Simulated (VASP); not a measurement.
# AlTlO2 (P4/mmm) in VASP: settings compared

The runs below take AlTlO2 through relaxation of cell and atoms, single point, with r2SCAN, PBE.

All numbers are computed with VASP 6.6.1; they aren't measurements. Logs are shortened: lines on timing, memory, paths and dates and some standing lists are left out, and cuts for length are marked.

## Step 1: Starting point

Symmetry: P4/mmm, No. 123, tetragonal system. The conventional cell has a = 3.447 Å, b = 3.447 Å, c = 4.861 Å, α = 90.00°, β = 90.00°, γ = 90.00°. Around Tl (site symmetry 4/mmm) lie 6 O at 2.43 to 2.44 Å. Around O (site symmetry 4/mmm) lie 2 Tl at 2.43 Å and 4 Al at 2.44 Å. O (site symmetry 4/mmm) is surrounded by 2 Al at 2.43 Å and 4 Tl at 2.44 Å. Around Al (site symmetry 4/mmm) lie 6 O at 2.43 to 2.44 Å.

The cell was built by a generator and needn't be a form met in nature.

## Step 2: Relaxation of cell and atoms, r2SCAN

File POSCAR:

```
AlTlO2
1.0
    3.4473449776      0.0000000000      0.0000000000
    0.0000000000      3.4473449776      0.0000000000
    0.0000000000      0.0000000000      4.8609697704
Tl O Al
1 2 1
Direct
    0.0000000000      0.0000000000      0.0000000000
    0.0000000000      0.0000000000      0.5000000000
    0.5000000000      0.5000000000      0.0000000000
    0.5000000000      0.5000000000      0.5000000000
```

File INCAR.step1:

```
SYSTEM = AlTlO2
  PREC = Accurate
  ENCUT = 600
  ISMEAR = -1
  SIGMA = 0.02
  LREAL = .FALSE.
  LASPH = .TRUE.
  NELM = 100
  GGA = PE
  ALGO = Normal
  EDIFF = 1E-4
  LWAVE = .TRUE.
  LCHARG = .FALSE.
```

File INCAR.step2:

```
SYSTEM = AlTlO2
  PREC = Accurate
  ENCUT = 600
  EDIFF = 1E-6
  ISMEAR = -1
  SIGMA = 0.02
  LREAL = .FALSE.
  LASPH = .TRUE.
  NELM = 100
  ALGO = Normal
  ISIF = 3
  LWAVE = .FALSE.
  LCHARG = .FALSE.
  METAGGA = R2SCAN
  LMIXTAU = .TRUE.
  IBRION = 2
  NSW = 80
  EDIFFG = -0.005
  ISTART = 1
```

File KPOINTS:

```
Automatic mesh
0
G
  6 6 6
  0 0 0
```

Potentials or basis: VASP PAW PBE potentials, release 64 (Tl_d, O, Al).

Command:

```console
cat potpaw_PBE.64/Tl_d/POTCAR potpaw_PBE.64/O/POTCAR potpaw_PBE.64/Al/POTCAR > POTCAR
cp INCAR.step1 INCAR
mpirun -np 1 vasp_std > vasp.out
cp INCAR.step2 INCAR
mpirun -np 1 vasp_std > vasp.out
```

OUTCAR:

```text
SYSTEM = AlTlO2
   PREC = Accurate
   ENCUT = 600
   EDIFF = 1E-6
   ISMEAR = -1
   LREAL = .FALSE.
   LASPH = .TRUE.
   NELM = 100
   ISIF = 3
   METAGGA = R2SCAN
   IBRION = 2
   NSW = 80
   EDIFFG = -0.005
   ISTART = 1

 ion  position               nearest neighbor table
   1  0.000  0.000  0.000-   2 2.43   2 2.43   3 2.44   3 2.44   3 2.44   3 2.44   4 3.44   4 3.44
                             4 3.44   4 3.44   4 3.44   4 3.44   4 3.44   4 3.44
   2  0.000  0.000  0.500-   1 2.43   1 2.43   4 2.44   4 2.44   4 2.44   4 2.44
   3  0.500  0.500  0.000-   4 2.43   4 2.43   1 2.44   1 2.44   1 2.44   1 2.44
   4  0.500  0.500  0.500-   3 2.43   3 2.43   2 2.44   2 2.44   2 2.44   2 2.44   1 3.44   1 3.44
                             1 3.44   1 3.44   1 3.44   1 3.44   1 3.44   1 3.44

  LATTYP: Found a simple tetragonal cell.
 ALAT       =     3.4473449776
 C/A-ratio  =     1.4100618888

  Lattice vectors:

 A1 = (   3.4473449776,   0.0000000000,   0.0000000000)
 A2 = (   0.0000000000,   3.4473449776,   0.0000000000)
 A3 = (   0.0000000000,   0.0000000000,   4.8609697704)

Analysis of symmetry for initial positions (statically):
=====================================================================
 Subroutine PRICEL returns:
 Original cell was already a primitive cell.

 Routine SETGRP: Setting up the symmetry group for a
 simple tetragonal supercell.

 Subroutine GETGRP returns: Found 16 space group operations
 (whereof 16 operations were pure point group operations)
 out of a pool of 16 trial point group operations.

The static configuration has the point symmetry D_4h.

Analysis of symmetry for dynamics (positions and initial velocities):
=====================================================================
 Subroutine PRICEL returns:
 Original cell was already a primitive cell.

 Routine SETGRP: Setting up the symmetry group for a
 simple tetragonal supercell.

 Subroutine GETGRP returns: Found 16 space group operations
 (whereof 16 operations were pure point group operations)
 out of a pool of 16 trial point group operations.

The dynamic configuration has the point symmetry D_4h.

 Subroutine INISYM returns: Found 16 space group operations
 (whereof 16 operations are pure point group operations),
 and found     1 'primitive' translations

----------------------------------------------------------------------------------------

                                     Primitive cell

  volume of cell :      57.7687

  direct lattice vectors                    reciprocal lattice vectors
     3.447344978  0.000000000  0.000000000     0.290078309  0.000000000  0.000000000
     0.000000000  3.447344978  0.000000000     0.000000000  0.290078309  0.000000000
     0.000000000  0.000000000  4.860969770     0.000000000  0.000000000  0.205720267

  length of vectors
     3.447344978  3.447344978  4.860969770     0.290078309  0.290078309  0.205720267

  position of ions in fractional coordinates (direct lattice)
     0.000000000  0.000000000  0.000000000
     0.000000000  0.000000000  0.500000000
     0.500000000  0.500000000  0.000000000
     0.500000000  0.500000000  0.500000000

  ion indices of the primitive-cell ions
   primitive index   ion index
                 1           1
                 2           2
                 3           3
                 4           4

----------------------------------------------------------------------------------------

 KPOINTS: Automatic mesh

Automatic generation of k-mesh.
 Grid dimensions read from file:
 generate k-points for:    6    6    6

 Generating k-lattice:

  Cartesian coordinates                     Fractional coordinates (reciprocal lattice)
     0.048346385  0.000000000  0.000000000     0.166666667  0.000000000  0.000000000
     0.000000000  0.048346385  0.000000000     0.000000000  0.166666667  0.000000000
     0.000000000  0.000000000  0.034286711     0.000000000  0.000000000  0.166666667

  Length of vectors
     0.048346385  0.048346385  0.034286711

  Shift w.r.t. Gamma in fractional coordinates (k-lattice)
     0.000000000  0.000000000  0.000000000

 Subroutine IBZKPT returns following result:
 ===========================================

 Found     40 irreducible k-points:

 Following reciprocal coordinates:
            Coordinates               Weight
  0.000000  0.000000  0.000000      1.000000
  0.166667  0.000000  0.000000      4.000000
  0.333333  0.000000  0.000000      4.000000
  0.500000  0.000000  0.000000      2.000000
  0.166667  0.166667  0.000000      4.000000
  0.333333  0.166667  0.000000      8.000000
[... 16 lines left out ...]
  0.333333  0.000000  0.333333      8.000000
  0.500000  0.000000  0.333333      4.000000
 [... further k-points ...]
   k-points           NKPTS =     40   k-points in BZ     NKDIM =     40   number of bands    NBANDS=     18
   number of dos      NEDOS =    301   number of ions     NIONS =      4
   total plane-waves  NPLWV =  31360
   dimension x,y,z NGX =    28 NGY =   28 NGZ =   40
   dimension x,y,z NGXF=    56 NGYF=   56 NGZF=   80
   ions per type =               1   2   1
   NGX,Y,Z   is equivalent  to a cutoff of  13.50, 13.50, 13.68 a.u.
   NGXF,Y,Z  is equivalent  to a cutoff of  27.01, 27.01, 27.36 a.u.
 SYSTEM =  AlTlO2
   PREC   = accura    normal or accurate (medium, high low for compatibility)
   ISTART =      1    job   : 0-new  1-cont  2-samecut
   ICHARG =      0    charge: 1-file 2-atom 10-const
   ISPIN  =      1    spin polarized calculation?
   LNONCOLLINEAR =      F non collinear calculations
   LSORBIT =      F    spin-orbit coupling
   LASPH  =      T    aspherical Exc in radial PAW
   ENCUT  =  600.0 eV  44.10 Ry    6.64 a.u.   6.89  6.89  9.71*2*pi/ulx,y,z
   NELM   =    100;   NELMIN=  2; NELMDL=  0     # of ELM steps
   EDIFF  = 0.1E-05   stopping-criterion for ELM
   LREAL  =      F    real-space projection
   EDIFFG = -.5E-02   stopping-criterion for IOM
   NSW    =     80    number of steps for IOM
   IBRION =      2    ionic relax: 0-MD 1-quasi-New 2-CG
   NFREE  =      1    steps in history (QN), initial steepest desc. (CG)
   ISIF   =      3    stress and relaxation
   ISYM   =      2    0-nonsym 1-usesym 2-fastsym
   POTIM  = 0.5000    time-step for ionic-motion
   TEBEG  =    0.0;   TEEND  =   0.0 temperature during run
   PSTRESS=    0.0 pullay stress
   NELECT =      28.0000    total number of electrons
   NUPDOWN=      -1.0000    fix difference up-down
   EMIN   =  10.00;   EMAX   =-10.00  energy-range for DOS
   EFERMI =   0.00;   METHOD = LEGACY
   ISMEAR =    -1;   SIGMA  =   0.02  broadening in eV -4-tet -1-fermi 0-gaus
   EFERMI_NEDOS =   21; number of points for ismear=-14 and -15
   IALGO  =     38    algorithm
   IMIX   =      4    mixing-type and parameters
     AMIX     =   0.40;   BMIX     =  1.00
     AMIX_MAG =   1.60;   BMIX_MAG =  1.00
  volume/ion in A,a.u.               =      14.44        97.46
  Fermi-wavevector in a.u.,A,eV,Ry     =   1.285968  2.430126 22.500128  1.653713
  Thomas-Fermi vector in A             =   2.418070
   LORBIT       =      0    0 simple, 1 ext, 2 COOP (PROOUT), +10 PAW based schemes
   METAGGA = R2SCAN    functional components
   LHFCALC =     F    Hartree Fock is set to
   AEXX    =    0.0000 exact exchange contribution
   IVDW    =     0    specifies the selected vdW correction
   LEPSILON=     F    determine dielectric tensor
   LRPA    =     F    only Hartree local field effects (RPA)
 conjugate gradient relaxation of ions
 non-spin polarized calculation
  energy-cutoff  :      600.00
  volume of cell :       57.77
 maximum number of plane-waves:      1964
 NGX is ok and might be reduce to    28
   NGX = 13   NGY = 13   NGZ = 19

--------------------------------------- Ionic step        1  -------------------------------------------

 number of electron      27.9999983 magnetization

 Free energy of the ion-electron system (eV)
  ---------------------------------------------------
  ext. energy  EPLUGINS =         0.00000000
  ---------------------------------------------------
  free energy    TOTEN  =       -74.48034796 eV

  energy without entropy =      -74.47633254  energy(sigma->0) =      -74.47834025

------------------------ aborting loop because EDIFF is reached ----------------------------------------

  FORCE on cell =-STRESS in cart. coord.  units (eV):
  Direction    XX          YY          ZZ          XY          YZ          ZX
  --------------------------------------------------------------------------------------
  -------------------------------------------------------------------------------------
  Total       -1.1577301     -1.1577301     -0.8080883      0.0000000      0.0000000      0.0000000
  in kB      -32.1089041    -32.1089041    -22.4118133      0.0000000      0.0000000      0.0000000
  external PRESSURE =     -28.8765405 kB  Pullay stress =       0.0000000 kB
[... 289 lines left out ...]
  energy  without entropy=      -74.4922285163  energy(sigma->0) =      -74.49432899

--------------------------------------- Ionic step        9  -------------------------------------------

 number of electron      27.9999982 magnetization

 Free energy of the ion-electron system (eV)
  ---------------------------------------------------
  ext. energy  EPLUGINS =         0.00000000
  ---------------------------------------------------
  free energy    TOTEN  =       -74.49646928 eV

  energy without entropy =      -74.49227318  energy(sigma->0) =      -74.49437123

 E-fermi :   7.5236     XC(G=0): -11.4212

 val. band max:        7.5022628641   @ k =   0.3333   0.3333   0.1667
 cond. band min:       7.5237333254   @ k =   0.3333   0.1667   0.3333
 fundamental gap:      0.0214704612
 Fermi energy:         7.5236171231

 k-point     1 :       0.0000    0.0000    0.0000
  band No.  band energies     occupation
      1     -13.4731      2.00000
      2     -12.8237      2.00000
      3      -4.8132      2.00000
      4      -4.2909      2.00000
      5      -4.2909      2.00000
      6      -4.1619      2.00000
[... 10 lines left out ...]
     17      13.1150      0.00000
     18      15.6063      0.00000
[... 466 lines left out ...]
      2     -12.6705      2.00000
      3      -4.9542      2.00000
      4      -4.7786      2.00000
      5      -4.7701      2.00000
      6      -4.2884      2.00000
[... 10 lines left out ...]
     17      10.3437      0.00000
     18      13.4204      0.00000

 [... further k-points ...]

------------------------ aborting loop because EDIFF is reached ----------------------------------------

  FORCE on cell =-STRESS in cart. coord.  units (eV):
  Direction    XX          YY          ZZ          XY          YZ          ZX
  --------------------------------------------------------------------------------------
  -------------------------------------------------------------------------------------
  Total       -0.0062676     -0.0062676     -0.0040187      0.0000000     -0.0000000      0.0000000
  in kB       -0.1781712     -0.1781712     -0.1142396      0.0000000     -0.0000000      0.0000000
  external PRESSURE =      -0.1568607 kB  Pullay stress =       0.0000000 kB
[... 19 lines left out ...]
  FREE ENERGIE OF THE ION-ELECTRON SYSTEM (eV)
  ---------------------------------------------------
  free  energy   TOTEN  =       -74.4964692845 eV

  energy  without entropy=      -74.4922731807  energy(sigma->0) =      -74.49437123

 reached required accuracy - stopping structural energy minimisation
```

It took 7.3 min on 1 thread of Intel Xeon 6975P-C (Granite Rapids), shared host; peak memory 0.23 GiB.

Results:

* Free energy: -74.4965 eV
* Relaxed volume: 14.09 Å³/atom
* Relaxed cell: a = 3.396 Å, b = 3.396 Å, c = 4.888 Å, α = 90.00°, β = 90.00°, γ = 90.00°
* Space group after relaxing (to 0.05 Å): P4/mmm (No. 123)
* Energy gained by relaxing: 4.0 meV/atom
* Ionic steps: 9
* Pressure after relaxing: 0.0 GPa
* Band gap on the k mesh: none (metal or under the smearing width)

The path:
```
step  energy change (eV)  largest force (eV/Å)  pressure (GPa)  volume (Å³)
   1              0.0000                0.0000           -2.89        57.77
   2             -0.0109                0.0000            1.54        55.62
   3             -0.0140                0.0000            0.05        56.29
   4             -0.0147                0.0000            0.08        56.29
   5             -0.0160                0.0000            0.08        56.31
   6             -0.0161                0.0000            0.10        56.31
   7             -0.0161                0.0000            0.10        56.31
   8             -0.0161                0.0000           -0.18        56.44
   9             -0.0161                0.0000           -0.02        56.36
```

Final structure:
```cif
data_structure
_symmetry_space_group_name_H-M 'P 1'
_symmetry_Int_Tables_number 1
_cell_length_a 3.3956
_cell_length_b 3.3956
_cell_length_c 4.8881
_cell_angle_alpha 90.000
_cell_angle_beta 90.000
_cell_angle_gamma 90.000
_cell_volume 56.36
loop_
_atom_site_label
_atom_site_type_symbol
_atom_site_fract_x
_atom_site_fract_y
_atom_site_fract_z
_atom_site_occupancy
Tl1 Tl 0.00000 0.00000 0.00000 1
O1 O 0.00000 0.00000 0.50000 1
O2 O 0.50000 0.50000 0.00000 1
Al1 Al 0.50000 0.50000 0.50000 1
```

Caveat: the PAW data sets were made with another functional, which shifts forces and pressure a little. The run has no spin-orbit coupling, so splittings on Tl are missing.

[end of part 1 of 2]
